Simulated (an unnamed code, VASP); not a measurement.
# TiCdSe3 in two plane-wave programs, part 2 of 2

Wanted: the spread between two codes on one cell, functional and k mesh. The cell is generated by rule, not measured, and may not be a known phase. The cell is taken from a series of runs on this material, whose earlier steps may have relaxed, scaled, displaced or heated it; both programs get it as it stands.

VASP 6.6.1 and the unnamed code.

So far: Starting point; the unnamed code: zone-centre phonons, PBE; VASP: zone-centre phonons, PBE.

## Step 3: VASP: zone-centre phonons, PBE (continued)

Level of this step: PBE, no spin polarisation; plane waves and PAW (Cd, Ti_sv, Se); invented cell (VASP).

Numbers of over 12 decimals in the logs are rounded to 6 here.

Parts of OUTCAR (step 3):

```text
ion  position               nearest neighbor table
   1  0.000  0.000  0.247-   3 2.72   5 2.72   5 2.72   3 2.72
   2  0.500  0.500  0.540-   4 2.23   3 2.66   5 2.66   3 2.66   5 2.66
   3  0.500  0.000  0.409-   2 2.66   2 2.66   1 2.72   1 2.72
   4  0.500  0.500  0.910-   2 2.23
   5  0.000  0.500  0.409-   2 2.66   2 2.66   1 2.72   1 2.72

  LATTYP: Found a simple tetragonal cell.
 ALAT       =     5.0722786531
 C/A-ratio  =     1.1879490904

 Subroutine GETGRP returns: Found  8 space group operations
 (whereof  8 operations were pure point group operations)

The static configuration has the point symmetry C_4v.

 Found     60 irreducible k-points:

   k-points           NKPTS =     60   k-points in BZ     NKDIM =     60   number of bands    NBANDS=     27

   dimension x,y,z NGX =    40 NGY =   40 NGZ =   48
   dimension x,y,z NGXF=    80 NGYF=   80 NGZF=   96

   ENCUT  =  500.0 eV  36.75 Ry    6.06 a.u.   9.25  9.25 10.99*2*pi/ulx,y,z

   NELECT =      42.0000    total number of electrons

 k-points in reciprocal lattice and weights: Automatic mesh
   0.00000000  0.00000000  0.00000000       0.003
   0.12500000  0.00000000  0.00000000       0.010
   0.25000000  0.00000000  0.00000000       0.010
   0.37500000  0.00000000  0.00000000       0.010
   0.50000000  0.00000000  0.00000000       0.005
   0.12500000  0.12500000  0.00000000       0.010
   0.25000000  0.12500000  0.00000000       0.021
   0.37500000  0.12500000  0.00000000       0.021
   0.50000000  0.12500000  0.00000000       0.010
[...]
0.50000000  0.37500000  0.50000000       0.010
   0.50000000  0.50000000  0.50000000       0.003

 average (electrostatic) potential at core
       1 -40.3650       2 -80.1659       3 -56.4331       4 -55.8793       5 -56.4331

 POSITION                                       TOTAL-FORCE (eV/Angst)
 -----------------------------------------------------------------------------------
      0.00000      0.00000      1.48840         0.000000      0.000000     -0.031789
      2.53614      2.53614      3.25478         0.000000     -0.000000     -0.030907
      2.53614      0.00000      2.46432         0.000000      0.000000      0.015542
      2.53614      2.53614      5.48262         0.000000     -0.000000      0.031611
      0.00000      2.53614      2.46432         0.000000      0.000000      0.015542
 -----------------------------------------------------------------------------------
    total drift:                               -0.000000      0.000000      0.001039

 Eigenvectors and eigenvalues of the dynamical matrix
 ----------------------------------------------------

   1 f  =   12.183908 THz    76.553749 2PiTHz  406.411408 cm-1    50.388570 meV
             X         Y         Z           dx          dy          dz
      0.000000  0.000000  1.488404     0.000000    0.000000    0.026456
      2.536139  2.536139  3.254780    -0.000000   -0.000000   -0.822755
      2.536139  0.000000  2.464322    -0.000000    0.000000    0.021101
      2.536139  2.536139  5.482624    -0.000000   -0.000000    0.566996
      0.000000  2.536139  2.464322     0.000000   -0.000000    0.021101

   2 f  =    6.174715 THz    38.796876 2PiTHz  205.966311 cm-1    25.536556 meV
             X         Y         Z           dx          dy          dz
      0.000000  0.000000  1.488404    -0.177415    0.108900    0.000000
      2.536139  2.536139  3.254780     0.508502   -0.312126   -0.000000
      2.536139  0.000000  2.464322     0.370336    0.335700    0.000000
      2.536139  2.536139  5.482624    -0.005674    0.003483    0.000000
      0.000000  2.536139  2.464322    -0.546908   -0.227317    0.000000

   3 f  =    6.174715 THz    38.796876 2PiTHz  205.966311 cm-1    25.536556 meV
             X         Y         Z           dx          dy          dz
      0.000000  0.000000  1.488404     0.108900    0.177415    0.000000
      2.536139  2.536139  3.254780    -0.312126   -0.508502    0.000000
      2.536139  0.000000  2.464322    -0.227317    0.546908   -0.000000
      2.536139  2.536139  5.482624     0.003483    0.005674    0.000000
      0.000000  2.536139  2.464322     0.335700   -0.370336   -0.000000

   4 f  =    4.765583 THz    29.943042 2PiTHz  158.962741 cm-1    19.708859 meV
             X         Y         Z           dx          dy          dz
      0.000000  0.000000  1.488404    -0.548655   -0.053801   -0.000000
      2.536139  2.536139  3.254780    -0.416909   -0.040882    0.000000
      2.536139  0.000000  2.464322     0.672205    0.024014   -0.000000
      2.536139  2.536139  5.482624     0.061729    0.006053   -0.000000
      0.000000  2.536139  2.464322     0.244890    0.065917   -0.000000

   5 f  =    4.765583 THz    29.943042 2PiTHz  158.962741 cm-1    19.708859 meV
             X         Y         Z           dx          dy          dz
      0.000000  0.000000  1.488404    -0.053801    0.548655    0.000000
      2.536139  2.536139  3.254780    -0.040882    0.416909    0.000000
      2.536139  0.000000  2.464322     0.065917   -0.244890   -0.000000
      2.536139  2.536139  5.482624     0.006053   -0.061729    0.000000
      0.000000  2.536139  2.464322     0.024014   -0.672205   -0.000000

   6 f  =    3.756287 THz    23.601447 2PiTHz  125.296244 cm-1    15.534747 meV
             X         Y         Z           dx          dy          dz
      0.000000  0.000000  1.488404     0.000000   -0.000000    0.210732
      2.536139  2.536139  3.254780     0.000000   -0.000000    0.346104
      2.536139  0.000000  2.464322     0.000000   -0.000000   -0.525962
      2.536139  2.536139  5.482624    -0.000000    0.000000    0.531538
      0.000000  2.536139  2.464322     0.000000    0.000000   -0.525962

   7 f  =    2.456863 THz    15.436925 2PiTHz   81.952126 cm-1    10.160764 meV
             X         Y         Z           dx          dy          dz
      0.000000  0.000000  1.488404     0.000000   -0.000000    0.820138
      2.536139  2.536139  3.254780    -0.000000   -0.000000   -0.287424
      2.536139  0.000000  2.464322    -0.000000   -0.000000   -0.154543
      2.536139  2.536139  5.482624     0.000000    0.000000   -0.443840
      0.000000  2.536139  2.464322    -0.000000    0.000000   -0.154543

   8 f  =    2.083582 THz    13.091530 2PiTHz   69.500805 cm-1     8.616998 meV
             X         Y         Z           dx          dy          dz
      0.000000  0.000000  1.488404     0.172155   -0.036843   -0.000000
      2.536139  2.536139  3.254780    -0.465712    0.099667    0.000000
      2.536139  0.000000  2.464322    -0.023363    0.109491   -0.000000
      2.536139  2.536139  5.482624     0.668868   -0.143145    0.000000
      0.000000  2.536139  2.464322    -0.511615    0.005000   -0.000000

   9 f  =    2.083582 THz    13.091530 2PiTHz   69.500805 cm-1     8.616998 meV
             X         Y         Z           dx          dy          dz
      0.000000  0.000000  1.488404     0.036843    0.172155   -0.000000
      2.536139  2.536139  3.254780    -0.099667   -0.465712    0.000000
      2.536139  0.000000  2.464322    -0.005000   -0.511615    0.000000
      2.536139  2.536139  5.482624     0.143145    0.668868    0.000000
      0.000000  2.536139  2.464322    -0.109491   -0.023363    0.000000

  10 f  =    0.044801 THz     0.281494 2PiTHz    1.494403 cm-1     0.185282 meV
             X         Y         Z           dx          dy          dz
      0.000000  0.000000  1.488404     0.480345   -0.142054    0.000000
      2.536139  2.536139  3.254780     0.345781   -0.102259    0.000000
      2.536139  0.000000  2.464322     0.405299   -0.128734    0.000000
      2.536139  2.536139  5.482624     0.464244   -0.137292    0.000000
      0.000000  2.536139  2.464322     0.435305   -0.119860    0.000000

  11 f  =    0.044801 THz     0.281494 2PiTHz    1.494403 cm-1     0.185282 meV
             X         Y         Z           dx          dy          dz
      0.000000  0.000000  1.488404     0.142054    0.480345   -0.000000
      2.536139  2.536139  3.254780     0.102259    0.345781   -0.000000
      2.536139  0.000000  2.464322     0.119860    0.435305   -0.000000
      2.536139  2.536139  5.482624     0.137292    0.464244   -0.000000
      0.000000  2.536139  2.464322     0.128734    0.405299   -0.000000

  12 f/i=    0.002245 THz     0.014107 2PiTHz    0.074890 cm-1     0.009285 meV
             X         Y         Z           dx          dy          dz
      0.000000  0.000000  1.488404     0.000000   -0.000000   -0.531287
      2.536139  2.536139  3.254780     0.000000   -0.000000   -0.347381
      2.536139  0.000000  2.464322     0.000000   -0.000000   -0.446134
      2.536139  2.536139  5.482624     0.000000   -0.000000   -0.446082
      0.000000  2.536139  2.464322     0.000000   -0.000000   -0.446134

  13 f/i=    0.905342 THz     5.688432 2PiTHz   30.198960 cm-1     3.744192 meV
             X         Y         Z           dx          dy          dz
      0.000000  0.000000  1.488404     0.589015    0.154606    0.000000
      2.536139  2.536139  3.254780    -0.323232   -0.084843    0.000000
      2.536139  0.000000  2.464322     0.405513   -0.055535    0.000000
      2.536139  2.536139  5.482624    -0.524329   -0.137627    0.000000
      0.000000  2.536139  2.464322    -0.211577    0.106440    0.000000

  14 f/i=    0.905342 THz     5.688432 2PiTHz   30.198960 cm-1     3.744192 meV
             X         Y         Z           dx          dy          dz
      0.000000  0.000000  1.488404    -0.154606    0.589015    0.000000
      2.536139  2.536139  3.254780     0.084843   -0.323232    0.000000
      2.536139  0.000000  2.464322    -0.106440   -0.211577    0.000000
      2.536139  2.536139  5.482624     0.137627   -0.524329    0.000000
      0.000000  2.536139  2.464322     0.055535    0.405513   -0.000000

  15 f/i=    2.266168 THz    14.238754 2PiTHz   75.591231 cm-1     9.372114 meV
             X         Y         Z           dx          dy          dz
      0.000000  0.000000  1.488404     0.000000   -0.000000    0.000000
      2.536139  2.536139  3.254780     0.000000    0.000000    0.000000
      2.536139  0.000000  2.464322     0.000000   -0.000000    0.707107
      2.536139  2.536139  5.482624     0.000000    0.000000    0.000000
      0.000000  2.536139  2.464322     0.000000   -0.000000   -0.707107

 ELASTIC MODULI CONTR FROM IONIC RELAXATION (kBar)
 Direction    XX          YY          ZZ          XY          YZ          ZX
 --------------------------------------------------------------------------------
 XX        -339.3873   -339.3873   -151.7496      0.0000      0.0000     -0.0000
 YY        -339.3873   -339.3873   -151.7496      0.0000     -0.0000     -0.0000
 ZZ        -151.7496   -151.7496   -935.6788      0.0000      0.0000     -0.0000
 XY           0.0000      0.0000      0.0000      0.0000      0.0000      0.0000
 YZ           0.0000     -0.0000      0.0000      0.0000    -66.5326     -0.0000
 ZX          -0.0000     -0.0000     -0.0000      0.0000     -0.0000    -74.3938
 --------------------------------------------------------------------------------
```

This run has no spin polarisation, so a moment on Ti, if there is one, isn't seen.

## Step 4: Comparison

Known differences besides the potentials themselves: the data sets hold 80 valence electrons in the unnamed code (on its default PAW (the set named soft_2) files) and 42 in VASP; the cutoff is 420 eV in the unnamed code and 500 eV in VASP. Total energies have different zeros and are not compared.

Compared:

```csv
quantity,unnamed code,VASP,difference
"optical mode 1 (imaginary, printed as negative) (cm⁻¹)",-78.7,-75.6,-3.1
"optical mode 2 to 3 (imaginary, printed as negative) (cm⁻¹)",-28.9,-30.2,+1.3
optical mode 4 to 5 (cm⁻¹),69.8,69.5,+0.47 %
optical mode 6 (cm⁻¹),81.6,82.0,-0.43 %
optical mode 7 (cm⁻¹),125.2,125.3,-0.11 %
optical mode 8 to 9 (cm⁻¹),156.4,159.0,-1.63 %
optical mode 10 to 11 (cm⁻¹),204.4,206.0,-0.77 %
optical mode 12 (cm⁻¹),404.7,406.4,-0.42 %
```

Modes are paired by rising frequency, not by their patterns, so a pair may set unlike modes beside each other; they are those without the splitting of longitudinal modes.

## Step 5: Outcome

* r.m.s. difference of the optical zone-centre modes, each program's sorted by frequency (zone-centre phonons, PBE): 1.7 cm⁻¹
* difference in optical mode 8 to 9 (zone-centre phonons, PBE): -1.6 %

What this shows: The r.m.s. difference of the optical zone-centre modes, each program's sorted by frequency is 1.7 cm⁻¹ (zone-centre phonons, PBE). The data sets hold unlike numbers of valence electrons (80 in the unnamed code and 42 in VASP), so part of the differences may come from the potentials. Among the rows given in per cent, the largest difference of the zone-centre phonons, PBE pair is in optical mode 8 to 9, -1.6 %. Such differences can come from data sets, numerical settings and the points named under the comparisons, not from the functional's error against experiment.

What the underlying runs cost (DFPT phonons, PBE, TiCdSe3, 5 atoms, k-mesh 8×8×6), on shared hosts:

| program | cutoff | hardware | wall time |
| --- | --- | --- | --- |
| VASP | 500 eV | 2 MPI ranks of Intel Xeon Platinum 8488C (Sapphire Rapids) | not given |
| unnamed code | 420 eV | 8 threads of Arm Neoverse V2 | 96 s |

[Lines on the potential files, build, host, timing and source positions are cut from VASP's logs without a mark.]

[Logs are printed without paths, hosts, clocks, repeated set-up lines and the standing remarks that a program may print on its own settings, such as how far it seeks lower states.]

[Hosts, paths, dates, database ids (printed as entryN), source tags and the programs' standing remarks are cut or masked in the printed files.]

[VASP runs that did not converge can be left out without a line of their own.]
